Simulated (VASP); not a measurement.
Computed with PBEsol GGA, VASP's PBE PAW potentials (set 64) (plane waves; VASP).

The input files of a VASP run:

### INCAR
```
ALGO=Normal
EDIFF=1E-7
ENCUT=480
GGA=PS
ISIF=2
ISMEAR=0
LASPH=.TRUE.
LCHARG=.FALSE.
LMAXMIX=4
LREAL=.FALSE.
LWAVE=.FALSE.
NELM=100
PREC=Accurate
SIGMA=0.05
SYSTEM=ZrSe2
```

File KPOINTS:
```
Automatic mesh
0
Gamma
6 6 4
0 0 0
```

File POSCAR:
```
ZrSe2
1
    1.8695412819    -3.2381407091    -0.0000000000
    1.8695412819     3.2381407091     0.0000000000
   -0.0000000000    -0.0000000000     6.1464844399
Zr Se
1 2
Direct
  0.0000000000   0.0000000000   0.0000000000
  0.3333330000   0.6666670000   0.2576312751
  0.6666670000   0.3333330000   0.7423687249
```

POTCAR, in this order: Zr_sv Se (PBE.64 set). Program: vasp_std.

Without a dispersion term in the relaxation, distances and binding between the weakly bound layers, chains or molecules are unreliable, and so is what depends on them.

Estimate the energy per atom (σ→0), band gap (on the k-mesh).

The energy per atom (σ→0) is -6.930 eV/atom. The band gap (on the k-mesh) comes out as 0.11 eV.

OSZICAR:
```
...
DAV:   9    -0.207912169300E+02   -0.88433E-06   -0.96581E-03   904   0.789E-01    0.210E-01
DAV:  10    -0.207913405922E+02   -0.12366E-03   -0.81242E-04  1240   0.235E-01    0.800E-02
DAV:  11    -0.207913201206E+02    0.20472E-04   -0.29057E-05   904   0.420E-02    0.224E-02
DAV:  12    -0.207913254598E+02   -0.53391E-05   -0.20609E-05   984   0.318E-02    0.646E-03
DAV:  13    -0.207913255989E+02   -0.13909E-06   -0.57150E-07  1016   0.494E-03    0.260E-03
DAV:  14    -0.207913257465E+02   -0.14761E-06   -0.39874E-07   968   0.412E-03    0.501E-04
DAV:  15    -0.207913257425E+02    0.40100E-08   -0.25536E-08   608   0.107E-03
   1 F= -.20791326E+02 E0= -.20791168E+02  d E =-.315631E-03
```

The compound is ZrSe2 in the 1T layered structure. It was relaxed first.
